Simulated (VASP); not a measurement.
# MoSeS in VASP: further runs

The runs below take MoSeS through relaxation of cell and atoms, with PBE+D3(BJ), LDA, r2SCAN+rVV10.

Everything below comes from runs of VASP 6.6.1. Logs are shortened: lines on timing, memory, paths and dates and some standing lists are left out, and cuts for length are marked.

### Step 1. The slab as given

The cell holds a slab with vacuum, 3 atoms: a = 3.219 Å, b = 3.219 Å, c = 21.229 Å, α = 90.00°, β = 90.00°, γ = 120.00°.

The cell was built by a generator and needn't be a form met in nature.

### Step 2. Relaxation of cell and atoms, PBE+D3(BJ), collinear spin, ferromagnetic start

Input file INCAR:

```
SYSTEM = MoSeS
PREC = Accurate ; ENCUT = 600
EDIFF = 1E-7 ; ISMEAR = 0
SIGMA = 0.03 ; LREAL = .False.
LASPH = .True. ; NELM = 150
ALGO = Normal ; ISIF = 3
LWAVE = .False. ; LCHARG = .False.
ISPIN = 2 ; MAGMOM = 1 0 0
LORBIT = 11 ; LMAXMIX = 4
GGA = PE ; IVDW = 12
IBRION = 2 ; NSW = 90
EDIFFG = -0.005 ; AMIX = 0.2
BMIX = 1E-4 ; AMIX_MAG = 0.8
BMIX_MAG = 1E-4 ; LATTICE_CONSTRAINTS = .TRUE. .TRUE. .FALSE.
```

Input file KPOINTS:

```
regular mesh
0
Gamma
  12 12 1
  0 0 0
```

Input file POSCAR:

```
MoSeS                                   
1.0
    3.2185659573     -0.0000000000      0.0000000000
   -1.6092829787      2.7873598827      0.0000000000
    0.0000000000      0.0000000000     21.2290008000
  Mo              S               Se            
     1     1     1
Direct
     0.0000000000000000    0.0000000000000000    0.5028168399172189
     0.3333333300000021    0.6666666699999979    0.5750058616208836
     0.3333333300000021    0.6666666699999979    0.4221772984618973
```

Potentials or basis: VASP PAW PBE potentials, release 64 (Mo_sv, S, Se).

Started as:

```console
> cat potpaw_PBE.64/Mo_sv/POTCAR potpaw_PBE.64/S/POTCAR potpaw_PBE.64/Se/POTCAR > POTCAR
> mpirun -np 1 vasp_std > vasp.out
```

OUTCAR:

```text
SYSTEM = MoSeS
   PREC = Accurate
   ENCUT = 600
   EDIFF = 1E-7
   ISMEAR = 0
   LREAL = .False.
   LASPH = .True.
   NELM = 150
   ISIF = 3
   ISPIN = 2
   LORBIT = 11
   GGA = PE
   IVDW = 12
   IBRION = 2
   NSW = 90
   EDIFFG = -0.005
   AMIX = 0.2
   AMIX_MAG = 0.8
 IVDW          = 12

 ion  position               nearest neighbor table
   1  0.000  0.000  0.503-   2 2.41   2 2.41   2 2.41   3 2.53   3 2.53   3 2.53
   2  0.333  0.667  0.575-   1 2.41   1 2.41   1 2.41
   3  0.333  0.667  0.422-   1 2.53   1 2.53   1 2.53

  LATTYP: Found a hexagonal cell.
 ALAT       =     3.2185659573
 C/A-ratio  =     6.5957948607

  Lattice vectors:

 A1 = (   3.2185659573,   0.0000000000,   0.0000000000)
 A2 = (  -1.6092829787,   2.7873598827,   0.0000000000)
 A3 = (   0.0000000000,   0.0000000000,  21.2290008000)

Analysis of symmetry for initial positions (statically):
=====================================================================
 Subroutine PRICEL returns:
 Original cell was already a primitive cell.

 Routine SETGRP: Setting up the symmetry group for a
 hexagonal supercell.

 Subroutine GETGRP returns: Found  6 space group operations
 (whereof  6 operations were pure point group operations)
 out of a pool of 24 trial point group operations.

The static configuration has the point symmetry C_3v.

Analysis of symmetry for dynamics (positions and initial velocities):
=====================================================================
 Subroutine PRICEL returns:
 Original cell was already a primitive cell.

 Routine SETGRP: Setting up the symmetry group for a
 hexagonal supercell.

 Subroutine GETGRP returns: Found  6 space group operations
 (whereof  6 operations were pure point group operations)
 out of a pool of 24 trial point group operations.

The dynamic configuration has the point symmetry C_3v.

Analysis of structural, dynamic, and magnetic symmetry:
=====================================================================
 Subroutine PRICEL returns:
 Original cell was already a primitive cell.

 Routine SETGRP: Setting up the symmetry group for a
 hexagonal supercell.

 Subroutine GETGRP returns: Found  6 space group operations
 (whereof  6 operations were pure point group operations)
 out of a pool of 24 trial point group operations.

The overall configuration has the point symmetry C_3v.

 Subroutine INISYM returns: Found  6 space group operations
 (whereof  6 operations are pure point group operations),
 and found     1 'primitive' translations

----------------------------------------------------------------------------------------

                                     Primitive cell

  volume of cell :     190.4518

  direct lattice vectors                    reciprocal lattice vectors
     3.218565957  0.000000000  0.000000000     0.310697377  0.179381214  0.000000000
    -1.609282979  2.787359883  0.000000000     0.000000000  0.358762428  0.000000000
     0.000000000  0.000000000 21.229000800     0.000000000  0.000000000  0.047105373

  length of vectors
     3.218565957  3.218565957 21.229000800     0.358762428  0.358762428  0.047105373

  position of ions in fractional coordinates (direct lattice)
     0.000000000  0.000000000  0.502816840
     0.333333330  0.666666670  0.575005862
     0.333333330  0.666666670  0.422177298

  ion indices of the primitive-cell ions
   primitive index   ion index
                 1           1
                 2           2
                 3           3

----------------------------------------------------------------------------------------

 KPOINTS: regular mesh

Automatic generation of k-mesh.
 Grid dimensions read from file:
 generate k-points for:   12   12    1

 Generating k-lattice:

  Cartesian coordinates                     Fractional coordinates (reciprocal lattice)
     0.025891448  0.014948435  0.000000000     0.083333333 -0.000000000  0.000000000
     0.000000000  0.029896869  0.000000000     0.000000000  0.083333333  0.000000000
     0.000000000  0.000000000  0.047105373     0.000000000  0.000000000  1.000000000

  Length of vectors
     0.029896869  0.029896869  0.047105373

  Shift w.r.t. Gamma in fractional coordinates (k-lattice)
     0.000000000  0.000000000  0.000000000

 Subroutine IBZKPT returns following result:
 ===========================================

 Found     19 irreducible k-points:

 Following reciprocal coordinates:
            Coordinates               Weight
  0.000000  0.000000  0.000000      1.000000
  0.083333 -0.000000  0.000000      6.000000
  0.166667 -0.000000  0.000000      6.000000
  0.250000  0.000000  0.000000      6.000000
  0.333333 -0.000000  0.000000      6.000000
  0.416667 -0.000000  0.000000      6.000000
[... 11 lines left out ...]
  0.333333  0.250000  0.000000     12.000000
  0.333333  0.333333  0.000000      2.000000
   k-points           NKPTS =     19   k-points in BZ     NKDIM =     19   number of bands    NBANDS=     18
   number of dos      NEDOS =    301   number of ions     NIONS =      3
   total plane-waves  NPLWV = 141120
   dimension x,y,z NGX =    28 NGY =   28 NGZ =  180
   dimension x,y,z NGXF=    56 NGYF=   56 NGZF=  360
   ions per type =               1   1   1
   NGX,Y,Z   is equivalent  to a cutoff of  14.46, 14.46, 14.10 a.u.
   NGXF,Y,Z  is equivalent  to a cutoff of  28.93, 28.93, 28.19 a.u.
 SYSTEM =  MoSeS
   PREC   = accura    normal or accurate (medium, high low for compatibility)
   ISTART =      0    job   : 0-new  1-cont  2-samecut
   ICHARG =      2    charge: 1-file 2-atom 10-const
   ISPIN  =      2    spin polarized calculation?
   LNONCOLLINEAR =      F non collinear calculations
   LSORBIT =      F    spin-orbit coupling
   LASPH  =      T    aspherical Exc in radial PAW
   ENCUT  =  600.0 eV  44.10 Ry    6.64 a.u.   6.43  6.43 42.40*2*pi/ulx,y,z
   NELM   =    150;   NELMIN=  2; NELMDL= -5     # of ELM steps
   EDIFF  = 0.1E-06   stopping-criterion for ELM
   LREAL  =      F    real-space projection
   EDIFFG = -.5E-02   stopping-criterion for IOM
   NSW    =     90    number of steps for IOM
   IBRION =      2    ionic relax: 0-MD 1-quasi-New 2-CG
   NFREE  =      1    steps in history (QN), initial steepest desc. (CG)
   ISIF   =      3    stress and relaxation
   ISYM   =      2    0-nonsym 1-usesym 2-fastsym
   POTIM  = 0.5000    time-step for ionic-motion
   TEBEG  =    0.0;   TEEND  =   0.0 temperature during run
   PSTRESS=    0.0 pullay stress
   NELECT =      26.0000    total number of electrons
   NUPDOWN=      -1.0000    fix difference up-down
   EMIN   =  10.00;   EMAX   =-10.00  energy-range for DOS
   EFERMI =   0.00;   METHOD = LEGACY
   ISMEAR =     0;   SIGMA  =   0.03  broadening in eV -4-tet -1-fermi 0-gaus
   EFERMI_NEDOS =   21; number of points for ismear=-14 and -15
   IALGO  =     38    algorithm
   IMIX   =      4    mixing-type and parameters
     AMIX     =   0.20;   BMIX     =  0.00
     AMIX_MAG =   0.80;   BMIX_MAG =  0.00
  volume/ion in A,a.u.               =      63.48       428.41
  Fermi-wavevector in a.u.,A,eV,Ry     =   0.842955  1.592954  9.667929  0.710573
  Thomas-Fermi vector in A             =   1.957745
   LORBIT       =     11    0 simple, 1 ext, 2 COOP (PROOUT), +10 PAW based schemes
   GGA     = PE    functional components
   LHFCALC =     F    Hartree Fock is set to
   AEXX    =    0.0000 exact exchange contribution
   IVDW    =    12    specifies the selected vdW correction
   LEPSILON=     F    determine dielectric tensor
   LRPA    =     F    only Hartree local field effects (RPA)
 conjugate gradient relaxation of ions
 spin polarized calculation
 Gauss-broadening in eV      SIGMA  =   0.03
  energy-cutoff  :      600.00
  volume of cell :      190.45
 maximum number of plane-waves:      6409
 NGX is ok and might be reduce to    28
   NGX = 13   NGY = 13   NGZ = 85

--------------------------------------- Ionic step        1  -------------------------------------------

 number of electron      25.9999999 magnetization      -0.0000018

 number of electron      25.9999999 magnetization       0.0000029

 Free energy of the ion-electron system (eV)
  ---------------------------------------------------
  ext. energy  EPLUGINS =         0.00000000
  ---------------------------------------------------
  free energy    TOTEN  =       -20.88481557 eV

  energy without entropy =      -20.88481557  energy(sigma->0) =      -20.88481557

------------------------ aborting loop because EDIFF is reached ----------------------------------------

 Edisp (eV)   -1.00023

 E8    (eV) :    -0.4466

  FORCE on cell =-STRESS in cart. coord.  units (eV):
  Direction    XX          YY          ZZ          XY          YZ          ZX
  --------------------------------------------------------------------------------------
  -------------------------------------------------------------------------------------
  Total      -0.04374    -0.04374    -0.04859     0.00000    -0.00000     0.00000
  in kB      -0.36799    -0.36799    -0.40873     0.00000    -0.00000     0.00000
  external pressure =       -0.38 kB  Pullay stress =        0.00 kB
[... 67 lines left out ...]
--------------------------------------- Ionic step        3  -------------------------------------------

 number of electron      25.9999999 magnetization       0.0000000

 number of electron      25.9999999 magnetization      -0.0000000

 Free energy of the ion-electron system (eV)
  ---------------------------------------------------
  ext. energy  EPLUGINS =         0.00000000
  ---------------------------------------------------
  free energy    TOTEN  =       -20.88401438 eV

  energy without entropy =      -20.88401438  energy(sigma->0) =      -20.88401438

 E-fermi :  -1.8159     XC(G=0):  -3.7009

 val. band max:       -2.0057501315   @ k =   0.3333   0.3333   0.0000
 cond. band min:      -0.3323691866   @ k =   0.3333   0.3333   0.0000
 fundamental gap:      1.6733809448
 Fermi energy:        -1.8159453269

 spin component 1

 k-point     1 :       0.0000    0.0000    0.0000
  band No.  band energies     occupation
      1     -62.8026      1.00000
      2     -36.9690      1.00000
      3     -36.7503      1.00000
      4     -36.7503      1.00000
      5     -16.2944      1.00000
      6     -14.9940      1.00000
[... 10 lines left out ...]
     17       1.2185      0.00000
     18       2.8156      0.00000
[... 360 lines left out ...]
      1     -62.7660      1.00000
      2     -36.9997      1.00000
      3     -36.9619      1.00000
      4     -36.8920      1.00000
      5     -14.1081      1.00000
      6     -13.9041      1.00000
[... 10 lines left out ...]
     17       2.7471      0.00000
     18       4.9956      0.00000
 Fermi energy:        -1.8159453269

 spin component 2

 k-point     1 :       0.0000    0.0000    0.0000
  band No.  band energies     occupation
      1     -62.8026      1.00000
      2     -36.9690      1.00000
      3     -36.7503      1.00000
      4     -36.7503      1.00000
      5     -16.2944      1.00000
      6     -14.9940      1.00000
[... 10 lines left out ...]
     17       1.2185      0.00000
     18       2.8156      0.00000
[... 410 lines left out ...]
  FREE ENERGIE OF THE ION-ELECTRON SYSTEM (eV)
  ---------------------------------------------------
  free  energy   TOTEN  =       -21.8850631843 eV

  energy  without entropy=      -21.8850631843  energy(sigma->0) =      -21.88506318

 reached required accuracy - stopping structural energy minimisation

 total charge

# of ion       s       p       d       tot
------------------------------------------
    1        2.282   6.204   3.949  12.435
    2        1.361   2.339   0.000   3.700
    3        1.480   2.335   0.065   3.880
--------------------------------------------------
tot          5.123  10.879   4.014  20.016

 magnetization (x)

# of ion       s       p       d       tot
------------------------------------------
    1       -0.000   0.000  -0.000  -0.000
    2       -0.000   0.000   0.000   0.000
    3        0.000   0.000   0.000   0.000
--------------------------------------------------
tot         -0.000   0.000  -0.000   0.000
```

It took 5 min on 1 thread of Intel Xeon Platinum 8488C (Sapphire Rapids), shared host; peak memory 0.57 GiB.

Results:

| Property | Result |
| --- | --- |
| Free energy | -21.8851 eV |
| Relaxed volume | 63.44 Å³/atom |
| Relaxed cell | a = 3.217 Å, b = 3.217 Å, c = 21.229 Å, α = 90.00°, β = 90.00°, γ = 120.00° |
| Space group after relaxing (to 0.05 Å) | P3m1 (No. 156) |
| Energy gained by relaxing | 0.0 meV/atom |
| Ionic steps | 3 |
| Largest force after relaxing | 0.003 eV/Å |
| Band gap on the k mesh | 1.67 eV, direct |
| Net moment | 0.00 μB per cell |
| Valence electrons inside the program's atomic spheres | Mo 12.44; S 3.70; Se 3.88 |
| Dispersion energy per atom | -0.334 eV |

Forces in eV/Å, atoms in the order of the input:
```
Mo   0.000  0.000  0.000
S    0.000  0.000  0.003
Se   0.000  0.000 -0.003
```

Final structure:
```yaml
crystal:
  lattice:
    - [3.21736, 0.00000, 0.00000]
    - [-1.60868, 2.78631, 0.00000]
    - [0.00000, 0.00000, 21.22900]
  atoms:
    - { symbol: Mo, position: [0.00000, 0.00000, 0.50281] }
    - { symbol: S, position: [0.33333, 0.66667, 0.57500] }
    - { symbol: Se, position: [0.33333, 0.66667, 0.42219] }
```

Levels at points of the mesh, in eV from the valence-band top:
Spin up:
| k point | band 9 | band 10 | band 11 | band 12 | band 13 | band 14 | band 15 | band 16 | band 17 | band 18 |
| --- | --- | --- | --- | --- | --- | --- | --- | --- | --- | --- |
| (0.00, 0.00, 0.00) | -2.42 | -1.99 | -1.14 | -1.14 | -0.09 | 2.88 | 2.88 | 3.22 | 3.22 | 4.82 |
| (0.50, 0.00, 0.00) | -3.93 | -2.96 | -1.94 | -0.68 | -0.64 | 2.18 | 2.58 | 3.74 | 4.24 | 5.88 |
Spin down:
| k point | band 11 | band 12 | band 13 | band 14 | band 15 | band 16 |
| --- | --- | --- | --- | --- | --- | --- |
| (0.00, 0.00, 0.00) | -1.14 | -1.14 | -0.09 | 2.88 | 2.88 | 3.22 |
| (0.50, 0.00, 0.00) | -1.94 | -0.68 | -0.64 | 2.18 | 2.58 | 3.74 |

[end of part 1 of 3]
